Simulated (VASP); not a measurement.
Input for VASP

**KPOINTS**
```
Automatic mesh
0
Gamma
5 5 4
0 0 0
```

**INCAR**
```
SYSTEM = PtSe2
PREC = Accurate
ENCUT = 400
EDIFF = 1E-6
NELM = 100
ALGO = Normal
LREAL = .FALSE.
LASPH = .TRUE.
ISMEAR = 0
SIGMA = 0.05
LMAXMIX = 6
LWAVE = .FALSE.
LCHARG = .FALSE.
ISIF = 2
METAGGA = R2SCAN
LEPSILON = .TRUE.
```

### POSCAR
```
PtSe2
1
    1.8650000000    -3.2302750000     0.0000000000
    1.8650000000     3.2302750000     0.0000000000
    0.0000000000     0.0000000000     5.0800000000
Pt Se
1 2
Direct
  0.0000000000   0.0000000000   0.0000000000
  0.3333330000   0.6666670000   0.2550000000
  0.6666670000   0.3333330000   0.7450000000
```

POTCAR, in this order: Pt Se (PBE.64 set). Program: vasp_std.

Output of the run:

File standard output:
```
 POSCAR found type information on POSCAR PtSe
 POSCAR found :  2 types and       3 ions
 Reading from existing POTCAR
 Reading from existing POTCAR

 -----------------------------------------------------------------------------
|                                                                             |
|               ----> ADVICE to this user running VASP <----                  |
|                                                                             |
|     You enforced a specific xc type in the INCAR file but a different       |
|     type was found in the POTCAR file.                                      |
|     I HOPE YOU KNOW WHAT YOU ARE DOING!                                     |
|                                                                             |
 -----------------------------------------------------------------------------

 LDA part: xc-table for (None), standard interpolation
 POSCAR, INCAR and KPOINTS ok, starting setup
 WAVECAR not read
 entering main loop
       N       E                     dE             d eps       ncg     rms          rms(c)
DAV:   1     0.271365601482E+02    0.27137E+02   -0.90667E+03   534   0.107E+03
DAV:   2    -0.836261342505E+02   -0.11076E+03   -0.10795E+03   678   0.216E+02
DAV:   3    -0.875093110542E+02   -0.38832E+01   -0.38680E+01   594   0.445E+01
DAV:   4    -0.875395237511E+02   -0.30213E-01   -0.30202E-01   643   0.410E+00
DAV:   5    -0.875398744062E+02   -0.35066E-03   -0.35065E-03   629   0.424E-01    0.133E+01
DAV:   6    -0.817354940428E+02    0.58044E+01   -0.88997E+00   552   0.300E+01    0.937E+00
DAV:   7    -0.814283695368E+02    0.30712E+00   -0.12584E+00   531   0.128E+01    0.444E+00
DAV:   8    -0.814565305610E+02   -0.28161E-01   -0.15747E-01   552   0.316E+00    0.124E+00
DAV:   9    -0.814458098060E+02    0.10721E-01   -0.40792E-02   587   0.236E+00    0.179E-01
DAV:  10    -0.814465311318E+02   -0.72133E-03   -0.44872E-03   559   0.496E-01    0.102E-01
DAV:  11    -0.814465584845E+02   -0.27353E-04   -0.12292E-04   615   0.103E-01    0.416E-02
DAV:  12    -0.814465547213E+02    0.37632E-05   -0.18542E-05   594   0.325E-02    0.736E-03
DAV:  13    -0.814465539944E+02    0.72688E-06   -0.68456E-07   339   0.689E-03
   1 F= -.81446554E+02 E0= -.81446024E+02  d E =-.106005E-02

 -----------------------------------------------------------------------------
|                                                                             |
|     EEEEEEE  RRRRRR   RRRRRR   OOOOOOO  RRRRRR      ###     ###     ###     |
|     E        R     R  R     R  O     O  R     R     ###     ###     ###     |
|     E        R     R  R     R  O     O  R     R     ###     ###     ###     |
|     EEEEE    RRRRRR   RRRRRR   O     O  RRRRRR       #       #       #      |
|     E        R   R    R   R    O     O  R   R                               |
|     E        R    R   R    R   O     O  R    R      ###     ###     ###     |
|     EEEEEEE  R     R  R     R  OOOOOOO  R     R     ###     ###     ###     |
|                                                                             |
|     You have switched on METAGGA and linear-response routines. This         |
|     combination is currently not supported. If you have selected            |
|     LEPSILON=.TRUE., you can try using LCALCEPS=.TRUE. instead. In all      |
|     other cases, VASP will stop. SOOO sorry...                              |
|                                                                             |
|       ---->  I REFUSE TO CONTINUE WITH THIS SICK JOB ... BYE!!! <----       |
|                                                                             |
 -----------------------------------------------------------------------------
```

Read the log: what went wrong, and how is it fixed?

The cause: LEPSILON was set with a meta-GGA. VASP stops with an error: You have switched on METAGGA and linear-response routines. This combination is currently not supported. If you have selected LEPSILON=.TRUE., you can try using LCALCEPS=.TRUE. instead. In all other cases, VASP will stop. SOOO sorry... ----> I REFUSE TO CONTINUE WITH THIS SICK JOB ... BYE!!! <---- To mend it, use a GGA with LEPSILON, or finite fields (LCALCEPS) with the meta-GGA. Both need a material with a gap, though. This cell is metallic in PBE on this mesh, so neither gives it a meaningful static dielectric constant, and here LEPSILON is best left out. The plain static run on this cell (PBE GGA, plane waves, VASP's PBE PAW potentials (set 64)) converges, and its OSZICAR ends with
```
   1 F= -.14225065E+02 E0= -.14224534E+02  d E =-.106004E-02
```

The compound is PtSe2 in the 1T layered structure. The cell was not relaxed at this level.
